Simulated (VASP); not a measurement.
OSZICAR of a VASP run on Pt:

**OSZICAR**
```
       N       E                     dE             d eps       ncg     rms          rms(c)
DAV:   1    -0.541660154947E+02   -0.54166E+02   -0.11712E-01 18384   0.189E+00    0.254E+00
DAV:   2    -0.624935390820E+02   -0.83275E+01   -0.21742E+01 18316   0.337E+01    0.254E+01
DAV:   3    -0.542802202697E+02    0.82133E+01   -0.15574E+01 18518   0.244E+01    0.530E+00
DAV:   4    -0.541492239459E+02    0.13100E+00   -0.51070E-01 13150   0.340E+00    0.205E+00
DAV:   5    -0.541243505366E+02    0.24873E-01   -0.11618E-01 14380   0.168E+00    0.321E-01
DAV:   6    -0.541248257773E+02   -0.47524E-03   -0.79738E-03 13122   0.539E-01    0.285E-01
DAV:   7    -0.541245292393E+02    0.29654E-03   -0.17820E-03 13464   0.259E-01    0.202E-01
DAV:   8    -0.541245941283E+02   -0.64889E-04   -0.84306E-05 13428   0.483E-02    0.223E-01
DAV:   9    -0.541244110979E+02    0.18303E-03   -0.40402E-04 14314   0.108E-01    0.111E-01
DAV:  10    -0.541243428801E+02    0.68218E-04   -0.26924E-04 13694   0.944E-02    0.321E-02
DAV:  11    -0.541243386281E+02    0.42520E-05   -0.34098E-05 13438   0.336E-02    0.213E-02
DAV:  12    -0.541243374727E+02    0.11554E-05   -0.27778E-06  7302   0.923E-03    0.115E-02
DAV:  13    -0.541243370949E+02    0.37775E-06   -0.32854E-06  7514   0.967E-03
   1 F= -.54124337E+02 E0= -.54123761E+02  d E =-.172852E-02
```

Which electronic solver shows in the log?

It is blocked Davidson (ALGO = Normal, or the opening steps of other solvers). The INCAR had ALGO = Normal.

Can the final energy be trusted as converged?

Only as far as the electronic loop goes: it met its threshold, but that doesn't test whether there are enough bands. It stopped with EDIFF = 1E-6, NELM = 100 (PBE GGA, plane waves, VASP's PBE PAW potentials (set 64)).

The cell holds nine (111) layers of fcc Pt, slid along <112> at one plane and not relaxed, which leaves some atoms only 2.34 Å apart. Its energy is therefore not that of bulk fcc Pt. VASP warned that the highest band is occupied, so more bands are needed.
